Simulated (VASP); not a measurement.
Method: r2SCAN meta-GGA, VASP's PBE PAW potentials (set 64) (plane waves; VASP).

The input files of a VASP run:

File POSCAR:
```
MoSe2 bilayer
1.0
  3.3193404451   0.0000000000   0.0000000000
 -1.6596702225   2.8746335815   0.0000000000
  0.0000000000   0.0000000000  27.1481197307
Mo Se
2 4
Cart
  1.6596718822   0.9582102356  10.1727805368
 -0.0000016596   1.9164233459  16.9753391939
 -0.0000016596   1.9164233459  11.9278521811
 -0.0000016596   1.9164233459   8.4177088924
  1.6596718822   0.9582102356  18.7304108383
  1.6596718822   0.9582102356  15.2202675496
```

**KPOINTS**
```
kpoints
0
Gamma
  12 12 1
0 0 0
```

INCAR:
```
SYSTEM=MoSe2 bilayer
PREC=Normal; ENCUT=400; LREAL=.FALSE.
LASPH=.TRUE.
EDIFF=1E-5; NELM=100; NELMIN=4
ALGO=Normal; LMAXMIX=4; LMIXTAU=.TRUE.
ISMEAR=0; SIGMA=0.05
METAGGA=R2SCAN
IBRION=2; NSW=50; ISIF=4
EDIFFG=-0.03
LWAVE=.TRUE.; LCHARG=.FALSE.
```

POTCAR, in this order: Mo_sv Se (PBE.64 set). Program: vasp_std.

The resulting files:

### OSZICAR
```
...
DAV:  11    -0.113787333694E+03   -0.35454E-03   -0.10923E-04  1145   0.595E-02    0.503E-03
DAV:  12    -0.113787400079E+03   -0.66384E-04   -0.10229E-05   945   0.227E-02    0.333E-03
DAV:  13    -0.113787534407E+03   -0.13433E-03   -0.21425E-05  1054   0.251E-02    0.151E-03
DAV:  14    -0.113787581863E+03   -0.47456E-04   -0.10940E-05   889   0.244E-02    0.234E-03
DAV:  15    -0.113787596878E+03   -0.15015E-04   -0.20989E-06   766   0.112E-02    0.156E-03
DAV:  16    -0.113787618760E+03   -0.21882E-04   -0.39893E-06   780   0.133E-02    0.438E-04
DAV:  17    -0.113787622626E+03   -0.38662E-05   -0.22652E-06   744   0.128E-02
   3 F= -.11378762E+03 E0= -.11378762E+03  d E =-.250577E+00
       N       E                     dE             d eps       ncg     rms          rms(c)
DAV:   1    -0.113788363898E+03   -0.74514E-03   -0.26243E-02  1178   0.112E+00    0.135E-01
DAV:   2    -0.113787886803E+03    0.47709E-03   -0.20839E-03  1469   0.234E-01    0.738E-02
DAV:   3    -0.113787781495E+03    0.10531E-03   -0.66176E-04  1452   0.145E-01    0.471E-02
DAV:   4    -0.113787832094E+03   -0.50599E-04   -0.18002E-04  1315   0.762E-02    0.227E-02
DAV:   5    -0.113787821905E+03    0.10188E-04   -0.62412E-05  1245   0.479E-02    0.743E-03
DAV:   6    -0.113787830318E+03   -0.84126E-05   -0.57712E-06   815   0.172E-02
   4 F= -.11378783E+03 E0= -.11378783E+03  d E =-.250784E+00
       N       E                     dE             d eps       ncg     rms          rms(c)
DAV:   1    -0.113825459506E+03   -0.37638E-01   -0.24877E+00  1178   0.910E+00    0.119E+00
DAV:   2    -0.113812453636E+03    0.13006E-01   -0.12053E-01  1216   0.193E+00    0.520E-01
DAV:   3    -0.113813378846E+03   -0.92521E-03   -0.16414E-02  1194   0.860E-01    0.244E-01
DAV:   4    -0.113813519555E+03   -0.14071E-03   -0.67526E-03  1280   0.501E-01    0.867E-02
DAV:   5    -0.113813865613E+03   -0.34606E-03   -0.22869E-03  1227   0.324E-01    0.316E-02
DAV:   6    -0.113813729410E+03    0.13620E-03   -0.65797E-04  1192   0.198E-01    0.146E-02
DAV:   7    -0.113813789531E+03   -0.60121E-04   -0.41947E-04  1178   0.168E-01    0.917E-03
DAV:   8    -0.113814175473E+03   -0.38594E-03   -0.21740E-04  1178   0.119E-01    0.447E-03
DAV:   9    -0.113814151696E+03    0.23777E-04   -0.68700E-05  1054   0.725E-02    0.416E-03
DAV:  10    -0.113814303509E+03   -0.15181E-03   -0.44693E-05  1045   0.575E-02    0.384E-03
DAV:  11    -0.113814337024E+03   -0.33515E-04   -0.36583E-05   986   0.523E-02    0.190E-03
DAV:  12    -0.113814351749E+03   -0.14725E-04   -0.86171E-06   938   0.254E-02    0.158E-03
DAV:  13    -0.113814410768E+03   -0.59019E-04   -0.19829E-05   897   0.349E-02    0.822E-04
DAV:  14    -0.113814419905E+03   -0.91368E-05   -0.50882E-06   754   0.203E-02
   5 F= -.11381442E+03 E0= -.11381442E+03  d E =-.265896E-01
       N       E                     dE             d eps       ncg     rms          rms(c)
DAV:   1    -0.113871761088E+03   -0.57350E-01   -0.81820E+00  1178   0.165E+01    0.222E+00
DAV:   2    -0.113834185570E+03    0.37576E-01   -0.40018E-01  1216   0.352E+00    0.964E-01
DAV:   3    -0.113835984380E+03   -0.17988E-02   -0.44773E-02  1209   0.144E+00    0.459E-01
DAV:   4    -0.113833264671E+03    0.27197E-02   -0.21142E-02  1342   0.897E-01    0.157E-01
DAV:   5    -0.113834407059E+03   -0.11424E-02   -0.70963E-03  1255   0.587E-01    0.601E-02
DAV:   6    -0.113834718166E+03   -0.31111E-03   -0.22324E-03  1206   0.351E-01    0.263E-02
DAV:   7    -0.113834790915E+03   -0.72749E-04   -0.95818E-04  1185   0.256E-01    0.162E-02
DAV:   8    -0.113835377290E+03   -0.58638E-03   -0.40655E-04  1192   0.157E-01    0.822E-03
DAV:   9    -0.113835392613E+03   -0.15323E-04   -0.10695E-04  1229   0.847E-02    0.727E-03
DAV:  10    -0.113835966634E+03   -0.57402E-03   -0.12195E-04  1047   0.778E-02    0.688E-03
DAV:  11    -0.113835866926E+03    0.99708E-04   -0.77445E-05  1026   0.762E-02    0.221E-03
DAV:  12    -0.113835891804E+03   -0.24878E-04   -0.23006E-05  1049   0.378E-02    0.223E-03
DAV:  13    -0.113836045447E+03   -0.15364E-03   -0.56614E-05  1040   0.582E-02    0.137E-03
DAV:  14    -0.113836077085E+03   -0.31639E-04   -0.11953E-05   872   0.317E-02    0.621E-04
DAV:  15    -0.113836105883E+03   -0.28798E-04   -0.68215E-06   769   0.224E-02    0.417E-04
DAV:  16    -0.113836119240E+03   -0.13357E-04   -0.72880E-06   776   0.228E-02    0.510E-04
DAV:  17    -0.113836138953E+03   -0.19713E-04   -0.39430E-06   745   0.185E-02    0.304E-04
DAV:  18    -0.113836144169E+03   -0.52158E-05   -0.16401E-06   694   0.118E-02
   6 F= -.11383614E+03 E0= -.11383614E+03  d E =-.483139E-01
       N       E                     dE             d eps       ncg     rms          rms(c)
DAV:   1    -0.113995983851E+03   -0.15984E+00   -0.67030E+00  1186   0.176E+01    0.218E+00
DAV:   2    -0.113865362336E+03    0.13062E+00   -0.53551E-01  1479   0.403E+00    0.119E+00
DAV:   3    -0.113850843290E+03    0.14519E-01   -0.11580E-01  1481   0.195E+00    0.562E-01
DAV:   4    -0.113845739740E+03    0.51036E-02   -0.36251E-02  1366   0.109E+00    0.280E-01
DAV:   5    -0.113842533455E+03    0.32063E-02   -0.94609E-03  1346   0.537E-01    0.777E-02
DAV:   6    -0.113845755736E+03   -0.32223E-02   -0.39646E-03  1290   0.383E-01    0.399E-02
DAV:   7    -0.113845801157E+03   -0.45421E-04   -0.79360E-04  1304   0.188E-01    0.279E-02
DAV:   8    -0.113846347956E+03   -0.54680E-03   -0.50672E-04  1290   0.134E-01    0.186E-02
DAV:   9    -0.113846478732E+03   -0.13078E-03   -0.69539E-05  1362   0.545E-02    0.122E-02
DAV:  10    -0.113846725146E+03   -0.24641E-03   -0.45595E-05  1141   0.384E-02    0.819E-03
DAV:  11    -0.113846917111E+03   -0.19196E-03   -0.78094E-05  1173   0.531E-02    0.434E-03
DAV:  12    -0.113846970522E+03   -0.53412E-04   -0.10647E-05   940   0.247E-02    0.366E-03
DAV:  13    -0.113847038613E+03   -0.68091E-04   -0.16341E-05  1037   0.247E-02    0.261E-03
DAV:  14    -0.113847065774E+03   -0.27161E-04   -0.66730E-06   897   0.188E-02    0.148E-03
DAV:  15    -0.113847074045E+03   -0.82709E-05   -0.23940E-06   765   0.132E-02
   7 F= -.11384707E+03 E0= -.11384707E+03  d E =-.109299E-01
       N       E                     dE             d eps       ncg     rms          rms(c)
DAV:   1    -0.113856049507E+03   -0.89837E-02   -0.36560E-01  1186   0.411E+00    0.498E-01
DAV:   2    -0.113849021696E+03    0.70278E-02   -0.26760E-02  1455   0.926E-01    0.270E-01
DAV:   3    -0.113847830565E+03    0.11911E-02   -0.65709E-03  1400   0.481E-01    0.127E-01
DAV:   4    -0.113847920247E+03   -0.89682E-04   -0.17725E-03  1344   0.237E-01    0.606E-02
DAV:   5    -0.113847637822E+03    0.28242E-03   -0.75265E-04  1199   0.171E-01    0.174E-02
DAV:   6    -0.113848032756E+03   -0.39493E-03   -0.42368E-04  1185   0.141E-01    0.925E-03
DAV:   7    -0.113848063431E+03   -0.30674E-04   -0.68920E-05  1152   0.559E-02    0.642E-03
DAV:   8    -0.113848101840E+03   -0.38410E-04   -0.30242E-05   995   0.366E-02    0.339E-03
DAV:   9    -0.113848138156E+03   -0.36316E-04   -0.81174E-06   812   0.209E-02    0.225E-03
DAV:  10    -0.113848172762E+03   -0.34606E-04   -0.11024E-05   920   0.183E-02    0.153E-03
DAV:  11    -0.113848180530E+03   -0.77682E-05   -0.62508E-06   867   0.177E-02
   8 F= -.11384818E+03 E0= -.11384818E+03  d E =-.120364E-01
       N       E                     dE             d eps       ncg     rms          rms(c)
DAV:   1    -0.113848744441E+03   -0.57168E-03   -0.49843E-02  1178   0.130E+00    0.169E-01
DAV:   2    -0.113848143858E+03    0.60058E-03   -0.25120E-03  1237   0.284E-01    0.759E-02
DAV:   3    -0.113848401488E+03   -0.25763E-03   -0.48331E-04  1178   0.148E-01    0.352E-02
DAV:   4    -0.113848307645E+03    0.93843E-04   -0.16801E-04  1178   0.863E-02    0.114E-02
DAV:   5    -0.113848438815E+03   -0.13117E-03   -0.79355E-05  1026   0.701E-02    0.518E-03
DAV:   6    -0.113848430533E+03    0.82821E-05   -0.14297E-05   784   0.300E-02
   9 F= -.11384843E+03 E0= -.11384843E+03  d E =-.250003E-03
```

### OUTCAR
```
------------------------ aborting loop because EDIFF is reached ----------------------------------------
  FORCE on cell =-STRESS in cart. coord.  units (eV):
  Direction    XX          YY          ZZ          XY          YZ          ZX
  --------------------------------------------------------------------------------------
  Total       -0.2934236     -0.2934237     -0.2942629     -0.0000000     -0.0000000      0.0000000
  in kB       -1.8148120     -1.8148124     -1.8200026     -0.0000000     -0.0000000      0.0000000
  external PRESSURE =      -1.8165423 kB  Pullay stress =       0.0000000 kB
  volume of cell :      259.04
      direct lattice vectors                 reciprocal lattice vectors
     3.322501159 -0.000000000  0.000000000     0.300978074  0.173769751 -0.000000000
    -1.661250579  2.877370756  0.000000000     0.000000000  0.347539502 -0.000000000
     0.000000000  0.000000000 27.096492779    -0.000000000 -0.000000000  0.036905145
 POSITION                                       TOTAL-FORCE (eV/Angst)
 -----------------------------------------------------------------------------------
      1.66125      0.95912     10.14816        -0.000000      0.000000     -0.001246
     -0.00000      1.91825     16.94833         0.000000     -0.000000      0.001246
     -0.00000      1.91825     11.80462        -0.000000      0.000000     -0.019569
     -0.00000      1.91825      8.49298        -0.000000      0.000000      0.020720
      1.66125      0.95912     18.60352         0.000000     -0.000000     -0.020720
      1.66125      0.95912     15.29187         0.000000     -0.000000      0.019569
 -----------------------------------------------------------------------------------
    total drift:                                0.000000     -0.000000      0.000000
  FREE ENERGIE OF THE ION-ELECTRON SYSTEM (eV)
  ---------------------------------------------------
  free  energy   TOTEN  =      -113.8484305330 eV

  energy  without entropy=     -113.8484305330  energy(sigma->0) =     -113.84843053

 reached required accuracy - stopping structural energy minimisation
```
(Selected blocks of OUTCAR.)

### CONTCAR
```
MoSe2 bilayer
   1.00000000000000
     3.3225011587767113   -0.0000000000056158    0.0000000000000000
    -1.6612505793431713    2.8773707561677275    0.0000000000000000
     0.0000000000000000    0.0000000000000000   27.0964927790435404
  Mo              Se
     2     4
Direct
     0.6666669999999968    0.3333330000000032    0.3745194160423788
     0.3333330000000032    0.6666669999999968    0.6254805839576213
     0.3333330000000032    0.6666669999999968    0.4356513609603159
     0.3333330000000032    0.6666669999999968    0.3134345326524264
     0.6666669999999968    0.3333330000000032    0.6865654673475734
     0.6666669999999968    0.3333330000000032    0.5643486390396840
```

### OUTCAR
```
 val. band max:       -0.0848257431   @ k =   0.0000   0.0000   0.0000

 cond. band min:       1.2889531649   @ k =   0.3333   0.3333   0.0000


 Fermi energy:         0.2012704630

 k-point     1 :       0.0000    0.0000    0.0000
  band No.  band energies     occupation
      1     -63.0115      2.00000
      2     -63.0115      2.00000
      3     -36.4267      2.00000
      4     -36.4267      2.00000
      5     -36.2724      2.00000
      6     -36.2724      2.00000
      7     -36.2723      2.00000
      8     -36.2723      2.00000
      9     -15.0586      2.00000
     10     -14.9854      2.00000
     11     -13.9755      2.00000
     12     -13.8629      2.00000
     13      -6.0444      2.00000
     14      -5.6687      2.00000
     15      -2.5501      2.00000
     16      -2.5501      2.00000
     17      -2.5460      2.00000
     18      -2.5460      2.00000
     19      -2.5366      2.00000
     20      -1.6643      2.00000
     21      -1.5289      2.00000
     22      -1.5288      2.00000
     23      -1.5173      2.00000
     24      -1.5172      2.00000
     25      -0.5476      2.00000
     26      -0.0848      2.00000
     27       2.7356      0.00000
     28       2.7356      0.00000
     29       2.7539      0.00000
     30       2.7539      0.00000
     31       2.9727      0.00000

 k-point     2 :       0.0833    0.0000    0.0000
  band No.  band energies     occupation
      1     -63.0099      2.00000
      2     -63.0099      2.00000
      3     -36.4229      2.00000
      4     -36.4229      2.00000
      5     -36.2899      2.00000
      6     -36.2899      2.00000
      7     -36.2763      2.00000
      8     -36.2763      2.00000
      9     -14.9618      2.00000
     10     -14.8891      2.00000
     11     -13.9233      2.00000
     12     -13.8136      2.00000
     13      -5.9273      2.00000
     14      -5.5524      2.00000
     15      -2.7962      2.00000
     16      -2.7893      2.00000
     17      -2.7593      2.00000
...
```

The cell is a sheet with vacuum, built from MoSe2 (2H layered).
